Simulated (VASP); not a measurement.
# Na2B (Cmmm) in VASP: further runs

The runs below take Na2B through relaxation of cell and atoms, with PBE, LDA.

Everything below comes from runs of VASP 6.6.1. Logs are shortened: lines on timing, memory, paths and dates and some standing lists are left out, and cuts for length are marked.

## (1) Starting point

Symmetry: Cmmm, No. 65, orthorhombic system. Conventional cell: a = 5.426 Å, b = 5.607 Å, c = 3.671 Å, α = 90.00°, β = 90.00°, γ = 90.00°. Around Na (site symmetry 2/m) lie 2 B at 1.95 Å. B (site symmetry mmm) is surrounded by 4 Na at 1.95 Å.

The cell was built by a generator and needn't be a form met in nature.

## (2) Relaxation of cell and atoms, PBE

Input file INCAR:

```
SYSTEM = Na2B
ALGO = Fast
EDIFF = 1E-7
EDIFFG = -0.005
ENCUT = 600
GGA = PE
IBRION = 2
ISIF = 3
ISMEAR = 1
LASPH = .TRUE.
LCHARG = .FALSE.
LREAL = .FALSE.
LWAVE = .FALSE.
NELM = 100
NSW = 60
PREC = Accurate
SIGMA = 0.1
```

Input file KPOINTS:

```
k-points
0
G
  7 7 7
  0 0 0
```

Input file POSCAR:

```
Na2B
1.0
    2.7127986800     -2.8034367100      0.0000000000
    2.7127986800      2.8034367100      0.0000000000
    0.0000000000      0.0000000000      3.6709346900
Na B
2 1
Direct
    0.0000000000      0.5000000000      0.5000000000
    0.5000000000      0.0000000000      0.5000000000
    0.0000000000      0.0000000000      0.5000000000
```

Potentials or basis: VASP PAW PBE potentials, release 64 (Na_pv, B).

On the command line:

```bash
$ cat potpaw_PBE.64/Na_pv/POTCAR potpaw_PBE.64/B/POTCAR > POTCAR
$ mpirun -np 1 vasp_std > vasp.out
```

OUTCAR:

```text
SYSTEM = Na2B
   EDIFF = 1E-7
   EDIFFG = -0.005
   ENCUT = 600
   GGA = PE
   IBRION = 2
   ISIF = 3
   ISMEAR = 1
   LASPH = .TRUE.
   LREAL = .FALSE.
   NELM = 100
   NSW = 60
   PREC = Accurate

 ion  position               nearest neighbor table
   1  0.000  0.500  0.500-   3 1.95   3 1.95   2 2.71   2 2.71
   2  0.500  0.000  0.500-   3 1.95   3 1.95   1 2.71   1 2.71
   3  0.000  0.000  0.500-   1 1.95   2 1.95   1 1.95   2 1.95

  LATTYP: Found a base centered orthorhombic cell.
 ALAT       =     5.4255973600
 B/A-ratio  =     1.0334112629
 C/A-ratio  =     0.6765954874

  Lattice vectors:

 A1 = (   2.7127986800,  -2.8034367100,   0.0000000000)
 A2 = (   2.7127986800,   2.8034367100,   0.0000000000)
 A3 = (   0.0000000000,   0.0000000000,   3.6709346900)

Analysis of symmetry for initial positions (statically):
=====================================================================
 Subroutine PRICEL returns:
 Original cell was already a primitive cell.

 Routine SETGRP: Setting up the symmetry group for a
 base centered orthorhombic supercell.

 Subroutine GETGRP returns: Found  8 space group operations
 (whereof  8 operations were pure point group operations)
 out of a pool of  8 trial point group operations.

The static configuration has the point symmetry D_2h.

Analysis of symmetry for dynamics (positions and initial velocities):
=====================================================================
 Subroutine PRICEL returns:
 Original cell was already a primitive cell.

 Routine SETGRP: Setting up the symmetry group for a
 base centered orthorhombic supercell.

 Subroutine GETGRP returns: Found  8 space group operations
 (whereof  8 operations were pure point group operations)
 out of a pool of  8 trial point group operations.

The dynamic configuration has the point symmetry D_2h.

 Subroutine INISYM returns: Found  8 space group operations
 (whereof  8 operations are pure point group operations),
 and found     1 'primitive' translations

----------------------------------------------------------------------------------------

                                     Primitive cell

  volume of cell :      55.8361

  direct lattice vectors                    reciprocal lattice vectors
     2.712798680 -2.803436710  0.000000000     0.184311502 -0.178352519  0.000000000
     2.712798680  2.803436710  0.000000000     0.184311502  0.178352519  0.000000000
     0.000000000  0.000000000  3.670934690     0.000000000  0.000000000  0.272410186

  length of vectors
     3.901093957  3.901093957  3.670934690     0.256476804  0.256476804  0.272410186

  position of ions in fractional coordinates (direct lattice)
     0.000000000  0.500000000  0.500000000
     0.500000000  0.000000000  0.500000000
     0.000000000  0.000000000  0.500000000

  ion indices of the primitive-cell ions
   primitive index   ion index
                 1           1
                 2           2
                 3           3

----------------------------------------------------------------------------------------

 KPOINTS: k-points

Automatic generation of k-mesh.
 Grid dimensions read from file:
 generate k-points for:    7    7    7

 Generating k-lattice:

  Cartesian coordinates                     Fractional coordinates (reciprocal lattice)
     0.026330215 -0.025478931  0.000000000     0.142857143  0.000000000  0.000000000
     0.026330215  0.025478931  0.000000000     0.000000000  0.142857143  0.000000000
     0.000000000  0.000000000  0.038915741     0.000000000  0.000000000  0.142857143

  Length of vectors
     0.036639543  0.036639543  0.038915741

  Shift w.r.t. Gamma in fractional coordinates (k-lattice)
     0.000000000  0.000000000  0.000000000

 Subroutine IBZKPT returns following result:
 ===========================================

 Found     64 irreducible k-points:

 Following reciprocal coordinates:
            Coordinates               Weight
  0.000000  0.000000  0.000000      1.000000
  0.142857  0.000000  0.000000      4.000000
  0.285714  0.000000  0.000000      4.000000
  0.428571 -0.000000  0.000000      4.000000
  0.142857  0.142857  0.000000      2.000000
  0.285714  0.142857  0.000000      4.000000
[... 16 lines left out ...]
  0.428571  0.142857  0.142857      8.000000
 -0.428571  0.142857  0.142857      8.000000
 [... further k-points ...]
   k-points           NKPTS =     64   k-points in BZ     NKDIM =     64   number of bands    NBANDS=     12
   number of dos      NEDOS =    301   number of ions     NIONS =      3
   total plane-waves  NPLWV =  30720
   dimension x,y,z NGX =    32 NGY =   32 NGZ =   30
   dimension x,y,z NGXF=    64 NGYF=   64 NGZF=   60
   ions per type =               2   1
   NGX,Y,Z   is equivalent  to a cutoff of  13.64, 13.64, 13.59 a.u.
   NGXF,Y,Z  is equivalent  to a cutoff of  27.27, 27.27, 27.17 a.u.
 SYSTEM =  Na2B
   PREC   = accura    normal or accurate (medium, high low for compatibility)
   ISTART =      0    job   : 0-new  1-cont  2-samecut
   ICHARG =      2    charge: 1-file 2-atom 10-const
   ISPIN  =      1    spin polarized calculation?
   LNONCOLLINEAR =      F non collinear calculations
   LSORBIT =      F    spin-orbit coupling
   LASPH  =      T    aspherical Exc in radial PAW
   ENCUT  =  600.0 eV  44.10 Ry    6.64 a.u.   7.79  7.79  7.33*2*pi/ulx,y,z
   NELM   =    100;   NELMIN=  2; NELMDL= -5     # of ELM steps
   EDIFF  = 0.1E-06   stopping-criterion for ELM
   LREAL  =      F    real-space projection
   EDIFFG = -.5E-02   stopping-criterion for IOM
   NSW    =     60    number of steps for IOM
   IBRION =      2    ionic relax: 0-MD 1-quasi-New 2-CG
   NFREE  =      1    steps in history (QN), initial steepest desc. (CG)
   ISIF   =      3    stress and relaxation
   ISYM   =      2    0-nonsym 1-usesym 2-fastsym
   POTIM  = 0.5000    time-step for ionic-motion
   TEBEG  =    0.0;   TEEND  =   0.0 temperature during run
   PSTRESS=    0.0 pullay stress
   NELECT =      17.0000    total number of electrons
   NUPDOWN=      -1.0000    fix difference up-down
   EMIN   =  10.00;   EMAX   =-10.00  energy-range for DOS
   EFERMI =   0.00;   METHOD = LEGACY
   ISMEAR =     1;   SIGMA  =   0.10  broadening in eV -4-tet -1-fermi 0-gaus
   EFERMI_NEDOS =   21; number of points for ismear=-14 and -15
   IALGO  =     68    algorithm
   IMIX   =      4    mixing-type and parameters
     AMIX     =   0.40;   BMIX     =  1.00
     AMIX_MAG =   1.60;   BMIX_MAG =  1.00
  volume/ion in A,a.u.               =      18.61       125.60
  Fermi-wavevector in a.u.,A,eV,Ry     =   1.101335  2.081222 16.503037  1.212939
  Thomas-Fermi vector in A             =   2.237761
   LORBIT       =      0    0 simple, 1 ext, 2 COOP (PROOUT), +10 PAW based schemes
   GGA     = PE    functional components
   LHFCALC =     F    Hartree Fock is set to
   AEXX    =    0.0000 exact exchange contribution
   IVDW    =     0    specifies the selected vdW correction
   LEPSILON=     F    determine dielectric tensor
   LRPA    =     F    only Hartree local field effects (RPA)
 conjugate gradient relaxation of ions
 non-spin polarized calculation
 RMM-DIIS sequential band-by-band and
 Methfessel and Paxton  Order N= 1 SIGMA  =   0.10
  energy-cutoff  :      600.00
  volume of cell :       55.84
 maximum number of plane-waves:      1891
   NGX = 15   NGY = 15   NGZ = 15

--------------------------------------- Ionic step        1  -------------------------------------------

 number of electron      17.0000025 magnetization

 Free energy of the ion-electron system (eV)
  ---------------------------------------------------
  ext. energy  EPLUGINS =         0.00000000
  ---------------------------------------------------
  free energy    TOTEN  =        -1.01780915 eV

  energy without entropy =       -1.01672723  energy(sigma->0) =       -1.01744851

------------------------ aborting loop because EDIFF is reached ----------------------------------------

  FORCE on cell =-STRESS in cart. coord.  units (eV):
  Direction    XX          YY          ZZ          XY          YZ          ZX
  --------------------------------------------------------------------------------------
  -------------------------------------------------------------------------------------
  Total       17.5779304     18.1268119     -1.6931948     -0.0000000      0.0000000      0.0000000
  in kB      504.3863775    520.1361465    -48.5850369     -0.0000000      0.0000000      0.0000000
  external PRESSURE =     325.3124957 kB  Pullay stress =       0.0000000 kB
[... 92 lines left out ...]
  FREE ENERGIE OF THE ION-ELECTRON SYSTEM (eV)
  ---------------------------------------------------
  free  energy   TOTEN  =        -5.3040084540 eV

  energy  without entropy=       -5.3061584841  energy(sigma->0) =       -5.30472513

 E-fermi :  -0.2176     XC(G=0):  -6.6250

 val. band max:       -0.2274513646   @ k =   0.4286  -0.0000   0.0000
 cond. band min:      -0.2118676515   @ k =   0.0000   0.0000   0.1429
 fundamental gap:      0.0155837131
 Fermi energy:        -0.2176279531

 k-point     1 :       0.0000    0.0000    0.0000
  band No.  band energies     occupation
      1     -24.4581      2.00000
      2     -24.4525      2.00000
      3     -24.4306      2.00000
      4     -24.4273      2.00000
      5     -24.3704      2.00000
      6     -24.3672      2.00000
      7      -6.2095      2.00000
      8      -0.4000      2.02710
      9      -0.3689      2.05420
     10      -0.0293     -0.02291
     11       2.9223      0.00000
     12       3.3464      0.00000
[... 333 lines left out ...]
      1     -24.4589      2.00000
      2     -24.4479      2.00000
      3     -24.4378      2.00000
      4     -24.4367      2.00000
      5     -24.3757      2.00000
      6     -24.3627      2.00000
      7      -5.7747      2.00000
      8      -1.6829      2.00000
      9      -0.3827      2.04152
     10       1.7950      0.00000
     11       2.0608      0.00000
     12       2.9843      0.00000

 [... further k-points ...]

[... ionic steps 4 to 16 ...]

--------------------------------------- Ionic step       17  -------------------------------------------

 number of electron      17.0000027 magnetization

------------------------ aborting loop because EDIFF is reached ----------------------------------------
[... 69 lines left out ...]
--------------------------------------- Ionic step       19  -------------------------------------------

 number of electron      17.0000026 magnetization

 Free energy of the ion-electron system (eV)
  ---------------------------------------------------
  ext. energy  EPLUGINS =         0.00000000
  ---------------------------------------------------
  free energy    TOTEN  =        -5.91376960 eV

  energy without entropy =       -5.91332273  energy(sigma->0) =       -5.91362064

 E-fermi :   0.9724     XC(G=0):  -7.5410

 val. band max:        0.9337314426   @ k =   0.1429   0.1429   0.2857
 cond. band min:       0.9799641013   @ k =   0.0000   0.0000   0.1429
 fundamental gap:      0.0462326587
 Fermi energy:         0.9724263866

 k-point     1 :       0.0000    0.0000    0.0000
  band No.  band energies     occupation
      1     -23.6464      2.00000
      2     -23.6460      2.00000
      3     -23.5359      2.00000
      4     -23.5358      2.00000
      5     -23.4991      2.00000
      6     -23.4969      2.00000
      7      -5.9293      2.00000
      8       0.1320      2.00000
      9       0.1350      2.00000
     10       0.5531      2.00000
     11       4.2306      0.00000
     12       8.0459      0.00000
[... 375 lines left out ...]
  FREE ENERGIE OF THE ION-ELECTRON SYSTEM (eV)
  ---------------------------------------------------
  free  energy   TOTEN  =        -5.9137696031 eV

  energy  without entropy=       -5.9133227264  energy(sigma->0) =       -5.91362064

 reached required accuracy - stopping structural energy minimisation
```

It took 6.2 min on 1 thread of AMD EPYC 9R45 (Zen 5), shared host; peak memory 0.18 GiB.

What came out:

```
Free energy                            : -5.9138 eV
Relaxed volume                         : 23.22 Å³/atom
Relaxed cell                           : a = 5.161 Å, b = 5.161 Å, c = 2.616 Å, α = 90.00°, β = 90.00°, γ = 90.15°
Space group after relaxing (to 0.05 Å) : P4/mmm (No. 123)
Energy gained by relaxing              : 1632.0 meV/atom
Ionic steps                            : 19
Pressure after relaxing                : 0.0 GPa
Band gap on the k mesh                 : none (metal or under the smearing width)
```

The path:
```tsv
step	energy change (eV)	largest force (eV/Å)	pressure (GPa)	volume (Å³)
1	0.0000	0.0000	32.53	55.84
2	-4.2381	0.0000	0.38	89.98
3	-4.2862	0.0000	-0.44	93.45
4	-4.3064	0.0000	-1.70	100.55
5	-4.3098	0.0000	-1.39	98.42
6	-4.3088	0.0000	-1.22	97.47
7	-4.3992	0.0000	-1.32	93.91
8	-4.6951	0.0000	-1.53	83.75
9	-4.5778	0.0000	1.27	63.20
10	-4.8645	0.0000	-1.26	75.91
11	-4.8808	0.0000	-0.76	71.85
12	-4.8834	0.0000	-0.95	73.03
13	-4.8955	0.0000	0.20	68.94
14	-4.8958	0.0000	0.04	69.52
15	-4.8958	0.0000	-0.01	69.59
16	-4.8959	0.0000	-0.01	69.72
17	-4.8959	0.0000	-0.02	69.74
18	-4.8959	0.0000	-0.02	69.74
19	-4.8960	0.0000	-0.01	69.67
```

Final structure:
```
CELL_PARAMETERS angstrom
3.64438 -3.65390 0.00000
3.64438 3.65390 0.00000
0.00000 0.00000 2.61616
ATOMIC_POSITIONS crystal
Na 0.00000 0.50000 0.50000
Na 0.50000 0.00000 0.50000
B 0.00000 0.00000 0.50000
```

Caveat: the volume moved by over 15 % at a fixed basis, so the end points are rough.

## (3) Relaxation of cell and atoms, LDA

Input file INCAR:

```
PREC = Accurate ; ENCUT = 600
EDIFF = 1E-6 ; ISMEAR = 1
SIGMA = 0.1 ; LREAL = F
LASPH = T ; NELM = 100
ALGO = Normal ; ISIF = 3
LWAVE = F ; LCHARG = F
IBRION = 2 ; NSW = 60
EDIFFG = -0.02
```

Input file KPOINTS:

```
regular mesh
0
Gamma
  7 7 7
```

POSCAR is that of step 2.

Potentials or basis: VASP PAW LDA potentials, release 64 (Na_pv, B).

On the command line:

```bash
$ cat potpaw_LDA.64/Na_pv/POTCAR potpaw_LDA.64/B/POTCAR > POTCAR
$ mpirun -np 1 vasp_std > vasp.out
```

Run time: 3.3 min. Hardware: 1 thread of AMD EPYC 9R45 (Zen 5), shared host; peak memory 0.16 GiB.

Results (log left out):

```yaml
Free_energy: -6.8713 eV
Relaxed_volume: 21.17 Å³/atom
Relaxed_cell: a = 5.020 Å, b = 5.020 Å, c = 2.520 Å, α = 90.00°, β = 90.00°, γ = 90.35°
Space_group_after_relaxing_to_0.05_Å: Cmmm (No. 65)
Energy_gained_by_relaxing: 1481.5 meV/atom
Ionic_steps: 16
Pressure_after_relaxing: 0.0 GPa
Band_gap_on_the_k_mesh: none (metal or under the smearing width)
```

Stress tensor (GPa, compression positive):
```
 0.11  0.00  0.00
 0.00 -0.01  0.00
 0.00  0.00 -0.02
```

The path:
```tsv
step	energy change (eV)	largest force (eV/Å)	pressure (GPa)	volume (Å³)
1	0.0000	0.0000	29.03	55.84
2	-3.5917	0.0000	-0.02	85.80
3	-3.6357	0.0000	-0.85	88.93
4	-3.6499	0.0000	-2.21	95.33
5	-3.6549	0.0000	-1.82	92.95
6	-3.6539	0.0000	-1.59	92.13
7	-3.7810	0.0000	-1.79	88.18
8	-4.1377	0.0000	-2.13	78.81
9	-4.2296	0.0000	0.35	59.80
10	-4.4163	0.0000	-1.59	68.83
11	-4.4255	0.0000	-1.29	66.99
12	-4.4426	0.0000	0.22	62.36
13	-4.4437	0.0000	0.20	63.03
14	-4.4438	0.0000	-0.04	63.34
15	-4.4438	0.0000	0.13	63.20
16	-4.4445	0.0000	0.03	63.52
```

Final structure:
```
CELL_PARAMETERS angstrom
3.53898 -3.56043 0.00000
3.53898 3.56043 0.00000
0.00000 0.00000 2.52049
ATOMIC_POSITIONS crystal
Na 0.00000 0.50000 0.50000
Na 0.50000 0.00000 0.50000
B 0.00000 0.00000 0.50000
```

Levels at points of the mesh, in eV from the Fermi level:
```tsv
k point	band 5	band 6	band 7	band 8	band 9	band 10	band 11	band 12
(0.00, 0.00, 0.00)	-24.38	-24.38	-7.07	-0.93	-0.92	-0.39	3.39	5.71
```

## (4) The reference run

An earlier run on the cell as given: functional PBE; potentials or basis VASP PAW PBE potentials, release 64 (Na_pv, B); cutoff 520 eV; k mesh 7 × 7 × 7; occupations fermi-dirac, width 0.05 eV; no spin polarisation.

* Pressure: 32.6 GPa
* Band gap on the k mesh: none (metal or under the smearing width)

## (5) Summary

```tsv
task	level	potentials or basis	cell	cutoff (eV)	smearing	gap on the mesh (eV)	pressure (GPa)	relaxed volume (Å³/atom)
relaxation of cell and atoms	PBE	VASP PAW PBE potentials, release 64 (Na_pv, B)	relaxed	600	methfessel-paxton 0.1 eV	none	0.0	23.22
relaxation of cell and atoms	LDA	VASP PAW LDA potentials, release 64 (Na_pv, B)	relaxed	600	methfessel-paxton 0.1 eV	none	0.0	21.17
single point	PBE	VASP PAW PBE potentials, release 64 (Na_pv, B)	as given	520	fermi-dirac 0.05 eV	none	32.6	-
```

Alike in all rows: no spin polarisation; k mesh 7 × 7 × 7.

Caveats: the volume moved by over 15 % at a fixed basis, so the end points are rough (some runs); the pressure on the cell as given is tens of GPa (some runs).

Total energies depend on the potentials used, so only differences within one code and one set of settings carry meaning.
